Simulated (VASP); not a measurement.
# InGaO (P1) in VASP: relaxation of cell and atoms with PBE

Aim: the relaxation of cell and atoms of InGaO with PBE.

Program: VASP 6.6.1. These are calculated values, not measurements. Logs are shortened: lines on timing, memory, paths and dates and some standing lists are left out, and cuts for length are marked.

**1. Starting point**

The typed cell holds 12 atoms: a = 3.202 Å, b = 6.290 Å, c = 14.363 Å, α = 89.77°, β = 89.11°, γ = 121.54°.

The cell was built by a generator and needn't be a form met in nature.

**2. Relaxation of cell and atoms, PBE**

The input, INCAR:

```
SYSTEM = InGaO
  PREC = Normal
  ENCUT = 520
  EDIFF = 1E-5
  ISMEAR = 0
  SIGMA = 0.15
  LREAL = Auto
  LASPH = .True.
  NELM = 80
  ALGO = Fast
  ISIF = 3
  LWAVE = .False.
  LCHARG = .False.
  GGA = PE
  IBRION = 2
  NSW = 110
  EDIFFG = -0.03
  ISYM = 0
  KPAR = 8
```

The input, KPOINTS:

```
Automatic mesh
0
Gamma
  8 8 2
  0 0 0
```

The input, POSCAR:

```
InGaO
1.0
    3.2017402700     -0.0260183300      0.0249661000
   -3.2468053500      5.3870990800      0.0135532800
    0.1115818700      0.0993943300     14.3624116600
In Ga O
4 4 4
Direct
    0.3266565500      0.3178929900      0.6001884600
    0.3227959000      0.8268076600      0.5997348600
    0.6618794200      0.1675731100      0.4061119700
    0.7052565400      0.6598963200      0.4041718900
    0.0169242600      0.9859448600      0.0864819000
    0.0041536600      0.4997224800      0.0859835600
    0.9765175200      0.9919495800      0.9038529200
    0.0002106900      0.5116674700      0.9146154000
    0.3103677600      0.3314876400      0.1414613300
    0.3218463300      0.8246216300      0.1366042800
    0.6611795500      0.1672906300      0.8620814600
    0.6896968300      0.6631671200      0.8619153500
```

Potentials or basis: VASP PAW PBE potentials, release 64 (In_d, Ga_d, O).

Launch:

```console
$ cat potpaw_PBE.64/In_d/POTCAR potpaw_PBE.64/Ga_d/POTCAR potpaw_PBE.64/O/POTCAR > POTCAR
$ mpirun -np 8 vasp_std > vasp.out
```

OUTCAR:

```text
SYSTEM = InGaO
   PREC = Normal
   ENCUT = 520
   EDIFF = 1E-5
   ISMEAR = 0
   LREAL = Auto
   LASPH = .True.
   NELM = 80
   ISIF = 3
   GGA = PE
   IBRION = 2
   NSW = 110
   EDIFFG = -0.03
   ISYM = 0

 ion  position               nearest neighbor table
   1  0.327  0.318  0.600-   2 3.08   2 3.08   2 3.12   2 3.21   3 3.29   4 3.34   3 3.36
   2  0.323  0.827  0.600-   1 3.08   1 3.08   1 3.12   1 3.21   4 3.31   3 3.31   4 3.43
   3  0.662  0.168  0.406-   4 3.03   4 3.06   4 3.15   4 3.27   1 3.29   2 3.31   1 3.36
   4  0.705  0.660  0.404-   3 3.03   3 3.06   3 3.15   3 3.27   2 3.31   1 3.34   2 3.43
   5  0.017  0.986  0.086-  10 1.89  10 2.02   9 2.03   7 2.63
   6  0.004  0.500  0.086-  10 1.90   9 1.95   9 2.04   8 2.46
   7  0.977  0.992  0.904-  12 1.88  11 1.94  11 1.95   5 2.63
   8  0.000  0.512  0.915-  12 1.86  11 2.00  12 2.02   6 2.46
   9  0.310  0.331  0.141-   6 1.95   5 2.03   6 2.04
  10  0.322  0.825  0.137-   5 1.89   6 1.90   5 2.02
  11  0.661  0.167  0.862-   7 1.94   7 1.95   8 2.00
  12  0.690  0.663  0.862-   8 1.86   7 1.88   8 2.02

IMPORTANT INFORMATION: All symmetrisations will be switched off!
NOSYMM: (Re-)initialisation of all symmetry stuff for point group C_1.

----------------------------------------------------------------------------------------

                                     Primitive cell

  volume of cell :     246.4835

  direct lattice vectors                    reciprocal lattice vectors
     3.201740270 -0.026018330  0.024966100     0.313896827  0.189195090 -0.003747986
    -3.246805350  5.387099080  0.013553280     0.001526136  0.186551744 -0.001302878
     0.111581870  0.099394330 14.362411660    -0.000547085 -0.000504919  0.069633934

  length of vectors
     3.201943319  6.289893892 14.363189007     0.366524280  0.186562535  0.069637914

  position of ions in fractional coordinates (direct lattice)
     0.326656550  0.317892990  0.600188460
     0.322795900  0.826807660  0.599734860
     0.661879420  0.167573110  0.406111970
     0.705256540  0.659896320  0.404171890
     0.016924260  0.985944860  0.086481900
     0.004153660  0.499722480  0.085983560
     0.976517520  0.991949580  0.903852920
     0.000210690  0.511667470  0.914615400
     0.310367760  0.331487640  0.141461330
     0.321846330  0.824621630  0.136604280
     0.661179550  0.167290630  0.862081460
     0.689696830  0.663167120  0.861915350

  ion indices of the primitive-cell ions
   primitive index   ion index
                 1           1
                 2           2
                 3           3
                 4           4
                 5           5
                 6           6
                 7           7
                 8           8
                 9           9
                10          10
                11          11
                12          12

----------------------------------------------------------------------------------------

 KPOINTS: Automatic mesh

Automatic generation of k-mesh.
 Grid dimensions read from file:
 generate k-points for:    8    8    2

 Generating k-lattice:

  Cartesian coordinates                     Fractional coordinates (reciprocal lattice)
     0.039237103  0.023649386 -0.000468498     0.125000000 -0.000000000  0.000000000
     0.000190767  0.023318968 -0.000162860     0.000000000  0.125000000 -0.000000000
    -0.000273543 -0.000252459  0.034816967     0.000000000 -0.000000000  0.500000000

  Length of vectors
     0.045815535  0.023320317  0.034818957

  Shift w.r.t. Gamma in fractional coordinates (k-lattice)
     0.000000000  0.000000000  0.000000000

 Subroutine IBZKPT returns following result:
 ===========================================

 Found     68 irreducible k-points:

 Following reciprocal coordinates:
            Coordinates               Weight
  0.000000  0.000000  0.000000      1.000000
  0.125000  0.000000  0.000000      2.000000
  0.250000  0.000000  0.000000      2.000000
  0.375000  0.000000  0.000000      2.000000
  0.500000  0.000000  0.000000      1.000000
  0.000000  0.125000  0.000000      2.000000
[... 16 lines left out ...]
  0.125000  0.375000  0.000000      2.000000
  0.250000  0.375000  0.000000      2.000000
 [... further k-points ...]
   k-points           NKPTS =     68   k-points in BZ     NKDIM =     68   number of bands    NBANDS=     76
   number of dos      NEDOS =    301   number of ions     NIONS =     12
   total plane-waves  NPLWV =  51840
   dimension x,y,z NGX =    18 NGY =   36 NGZ =   80
   dimension x,y,z NGXF=    36 NGYF=   72 NGZF=  160
   ions per type =               4   4   4
   NGX,Y,Z   is equivalent  to a cutoff of   9.35,  9.52,  9.26 a.u.
   NGXF,Y,Z  is equivalent  to a cutoff of  18.69, 19.03, 18.52 a.u.
 SYSTEM =  InGaO
   PREC   = normal    normal or accurate (medium, high low for compatibility)
   ISTART =      0    job   : 0-new  1-cont  2-samecut
   ICHARG =      2    charge: 1-file 2-atom 10-const
   ISPIN  =      1    spin polarized calculation?
   LNONCOLLINEAR =      F non collinear calculations
   LSORBIT =      F    spin-orbit coupling
   LASPH  =      T    aspherical Exc in radial PAW
   ENCUT  =  520.0 eV  38.22 Ry    6.18 a.u.   5.95 11.70 26.71*2*pi/ulx,y,z
   NELM   =     80;   NELMIN=  2; NELMDL= -5     # of ELM steps
   EDIFF  = 0.1E-04   stopping-criterion for ELM
   LREAL  =      T    real-space projection
   EDIFFG = -.3E-01   stopping-criterion for IOM
   NSW    =    110    number of steps for IOM
   IBRION =      2    ionic relax: 0-MD 1-quasi-New 2-CG
   NFREE  =      1    steps in history (QN), initial steepest desc. (CG)
   ISIF   =      3    stress and relaxation
   ISYM   =      0    0-nonsym 1-usesym 2-fastsym
   POTIM  = 0.5000    time-step for ionic-motion
   TEBEG  =    0.0;   TEEND  =   0.0 temperature during run
   PSTRESS=    0.0 pullay stress
   NELECT =     128.0000    total number of electrons
   NUPDOWN=      -1.0000    fix difference up-down
   EMIN   =  10.00;   EMAX   =-10.00  energy-range for DOS
   EFERMI =   0.00;   METHOD = LEGACY
   ISMEAR =     0;   SIGMA  =   0.15  broadening in eV -4-tet -1-fermi 0-gaus
   EFERMI_NEDOS =   21; number of points for ismear=-14 and -15
   IALGO  =     68    algorithm
   IMIX   =      4    mixing-type and parameters
     AMIX     =   0.40;   BMIX     =  1.00
     AMIX_MAG =   1.60;   BMIX_MAG =  1.00
  volume/ion in A,a.u.               =      20.54       138.61
  Fermi-wavevector in a.u.,A,eV,Ry     =   1.315878  2.486648 23.558953  1.731534
  Thomas-Fermi vector in A             =   2.446029
   LORBIT       =      0    0 simple, 1 ext, 2 COOP (PROOUT), +10 PAW based schemes
   GGA     = PE    functional components
   LHFCALC =     F    Hartree Fock is set to
   AEXX    =    0.0000 exact exchange contribution
   IVDW    =     0    specifies the selected vdW correction
   LEPSILON=     F    determine dielectric tensor
   LRPA    =     F    only Hartree local field effects (RPA)
 conjugate gradient relaxation of ions
 non-spin polarized calculation
 RMM-DIIS sequential band-by-band and
 Gauss-broadening in eV      SIGMA  =   0.15
  energy-cutoff  :      520.00
  volume of cell :      246.48
 maximum number of plane-waves:      6682
   NGX = 11   NGY = 23   NGZ = 53

--------------------------------------- Ionic step        1  -------------------------------------------

 number of electron     127.9999980 magnetization

 Free energy of the ion-electron system (eV)
  ---------------------------------------------------
  ext. energy  EPLUGINS =         0.00000000
  ---------------------------------------------------
  free energy    TOTEN  =       -52.03945980 eV

  energy without entropy =      -52.00380928  energy(sigma->0) =      -52.02163454

------------------------ aborting loop because EDIFF is reached ----------------------------------------

  FORCE on cell =-STRESS in cart. coord.  units (eV):
  Direction    XX          YY          ZZ          XY          YZ          ZX
  --------------------------------------------------------------------------------------
  -------------------------------------------------------------------------------------
  Total       -0.2462468      3.5794720      1.5920505      0.1502050      0.1460644      1.0550226
  in kB       -1.6006390     23.2670702     10.3485516      0.9763536      0.9494392      6.8577948
  external PRESSURE =      10.6716609 kB  Pullay stress =       0.0000000 kB
[... 119 lines left out ...]
  FREE ENERGIE OF THE ION-ELECTRON SYSTEM (eV)
  ---------------------------------------------------
  free  energy   TOTEN  =       -52.3421739408 eV

  energy  without entropy=      -52.3132766047  energy(sigma->0) =      -52.32772527

[... ionic steps 4 to 28 ...]

--------------------------------------- Ionic step       29  -------------------------------------------

 number of electron     127.9999980 magnetization

------------------------ aborting loop because EDIFF is reached ----------------------------------------

  FORCE on cell =-STRESS in cart. coord.  units (eV):
  Direction    XX          YY          ZZ          XY          YZ          ZX
  --------------------------------------------------------------------------------------
  -------------------------------------------------------------------------------------
  Total        0.1204814      0.0733298     -0.0671977      0.0041650      0.0433789      0.0173419
  in kB        0.7781328      0.4736026     -0.4339985      0.0268996      0.2801640      0.1120033
  external PRESSURE =       0.2725790 kB  Pullay stress =       0.0000000 kB
[... 77 lines left out ...]
  energy  without entropy=      -52.4648993263  energy(sigma->0) =      -52.47817202

--------------------------------------- Ionic step       31  -------------------------------------------

 number of electron     127.9999987 magnetization

 Free energy of the ion-electron system (eV)
  ---------------------------------------------------
  ext. energy  EPLUGINS =         0.00000000
  ---------------------------------------------------
  free energy    TOTEN  =       -52.49200797 eV

  energy without entropy =      -52.46546650  energy(sigma->0) =      -52.47873724

 E-fermi :   4.9071     XC(G=0):  -9.4929

 val. band max:        4.8893696296   @ k =   0.0000   0.3750   0.0000
 cond. band min:       4.9172745886   @ k =  -0.1250   0.2500   0.0000
 fundamental gap:      0.0279049590
 Fermi energy:         4.9070723586

 k-point     1 :       0.0000    0.0000    0.0000
  band No.  band energies     occupation
      1     -15.4426      2.00000
      2     -15.3813      2.00000
      3     -14.9191      2.00000
      4     -14.9102      2.00000
      5     -10.6500      2.00000
      6     -10.6415      2.00000
[... 1885 lines left out ...]
     75       9.3412      0.00000
     76       9.3700      0.00000

 [... further k-points ...]

------------------------ aborting loop because EDIFF is reached ----------------------------------------

  FORCE on cell =-STRESS in cart. coord.  units (eV):
  Direction    XX          YY          ZZ          XY          YZ          ZX
  --------------------------------------------------------------------------------------
  -------------------------------------------------------------------------------------
  Total       -0.1109148     -0.2272445     -0.1909441     -0.0898576      0.0263609      0.0851307
  in kB       -0.7169466     -1.4688954     -1.2342517     -0.5808342      0.1703954      0.5502802
  external PRESSURE =      -1.1400312 kB  Pullay stress =       0.0000000 kB
[... 27 lines left out ...]
  FREE ENERGIE OF THE ION-ELECTRON SYSTEM (eV)
  ---------------------------------------------------
  free  energy   TOTEN  =       -52.4920079709 eV

  energy  without entropy=      -52.4654665048  energy(sigma->0) =      -52.47873724

 reached required accuracy - stopping structural energy minimisation
```

Run time: 25 min. Hardware: 8 MPI ranks of Intel Xeon Platinum 8488C (Sapphire Rapids), shared host; peak memory 0.79 GiB.

What came out:

```yaml
Free_energy: -52.4920 eV
Relaxed_volume: 20.66 Å³/atom
Relaxed_cell: a = 3.138 Å, b = 6.318 Å, c = 14.395 Å, α = 89.76°, β = 89.61°, γ = 119.70°
Space_group_after_relaxing_to_0.05_Å: P1 (No. 1)
Energy_gained_by_relaxing: 37.7 meV/atom
Ionic_steps: 31
Pressure_after_relaxing: -0.1 GPa
Largest_force_after_relaxing: 0.030 eV/Å
Band_gap_on_the_k_mesh: none (metal or under the smearing width)
```

Forces on the atoms (eV/Å):
```
In   0.002  0.001  0.000
In  -0.004 -0.002  0.005
In  -0.001 -0.002 -0.009
In  -0.022 -0.001  0.003
Ga  -0.003 -0.011  0.017
Ga  -0.009 -0.004  0.020
Ga   0.014  0.011 -0.015
Ga   0.008 -0.002 -0.018
O   -0.006  0.002  0.005
O   -0.006 -0.013  0.006
O    0.018  0.024 -0.002
O    0.009 -0.004 -0.012
```

Stress tensor (GPa, compression positive):
```
-0.07 -0.06  0.06
-0.06 -0.15  0.02
 0.06  0.02 -0.12
```

The path:
| step | energy change (eV) | largest force (eV/Å) | pressure (GPa) | volume (Å³) |
| --- | --- | --- | --- | --- |
| 1 | 0.0000 | 1.5831 | 1.07 | 246.48 |
| 2 | -0.3027 | 0.4778 | -0.66 | 251.38 |
| 3 | -0.3027 | 0.4827 | -0.99 | 251.39 |
| 4 | -0.3860 | 0.4775 | 0.28 | 247.86 |
| 5 | -0.3882 | 0.5741 | 0.47 | 247.22 |
| 6 | -0.4289 | 0.1874 | 0.10 | 248.07 |
| 7 | -0.4298 | 0.1898 | 0.02 | 248.19 |
| 8 | -0.4385 | 0.0973 | -0.01 | 248.38 |
| 9 | -0.4410 | 0.0968 | -0.07 | 248.49 |
| 10 | -0.4404 | 0.1967 | -0.06 | 248.72 |
| 11 | -0.4417 | 0.1361 | -0.07 | 248.57 |
| 12 | -0.4461 | 0.0747 | 0.54 | 248.28 |
| 13 | -0.4464 | 0.0739 | 0.05 | 248.24 |
| 14 | -0.4468 | 0.0732 | 0.13 | 248.17 |
| 15 | -0.4470 | 0.0947 | 0.34 | 248.02 |
| 16 | -0.4470 | 0.0757 | -0.17 | 248.11 |
| 17 | -0.4470 | 0.0861 | 0.14 | 248.06 |
| 18 | -0.4487 | 0.0773 | -0.02 | 248.73 |
| 19 | -0.4488 | 0.0606 | -0.07 | 248.62 |
| 20 | -0.4500 | 0.0656 | 0.32 | 248.50 |
| 21 | -0.4499 | 0.0567 | -0.09 | 248.52 |
| 22 | -0.4500 | 0.0591 | -0.07 | 248.51 |
| 23 | -0.4505 | 0.0392 | 0.20 | 248.00 |
| 24 | -0.4505 | 0.0447 | 0.02 | 248.10 |
| 25 | -0.4505 | 0.0376 | 0.15 | 248.05 |
| 26 | -0.4505 | 0.0448 | 0.10 | 248.07 |
| 27 | -0.4510 | 0.0383 | -0.01 | 248.11 |
| 28 | -0.4512 | 0.0527 | -0.03 | 248.15 |
| 29 | -0.4517 | 0.0411 | 0.03 | 248.07 |
| 30 | -0.4520 | 0.0578 | -0.01 | 247.97 |
| 31 | -0.4525 | 0.0300 | -0.11 | 247.86 |

Final structure:
```
In Ga O
1.0
     3.13788    0.00188    0.01149
    -3.13400    5.48584    0.01209
     0.04524    0.06381   14.39454
In Ga O
4 4 4
Direct
  0.32315 0.32227 0.60638
  0.32521 0.82267 0.60512
  0.68064 0.16458 0.39955
  0.68952 0.66474 0.39746
  0.99023 0.99366 0.08670
  0.99049 0.49353 0.08679
  0.00460 0.99988 0.91194
  0.00486 0.49979 0.91196
  0.32058 0.32480 0.13737
  0.32044 0.82499 0.13731
  0.67339 0.16836 0.86122
  0.67436 0.66874 0.86139
```
